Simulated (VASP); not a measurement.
Given:

```
TiSe2
1.0
    1.80540    -3.12704     0.00000
    1.80540     3.12704     0.00000
    0.00000     0.00000     6.13020
Ti Se
1 2
Direct
  0.00000   0.00000   0.00000
  0.33333   0.66667   0.25500
  0.66667   0.33333   0.74500
```

All values below come from PBE GGA, VASP's PBE PAW potentials (set 64) (plane waves; VASP). Run with 400 eV cut-off, 9×9×5 Γ-centred mesh, first-order Methfessel-Paxton smearing of 0.10 eV, potentials Ti_sv Se.

Q: Give the stress tensor in GPa (positive for a compressed cell).

A: 
```
-3.69   0.00   0.00
 0.00  -3.69   0.00
 0.00   0.00  -2.53
```
The pressure is its mean diagonal, -3.30 GPa.

The compound is TiSe2 in the 1T layered structure. The cell was not relaxed at this level.
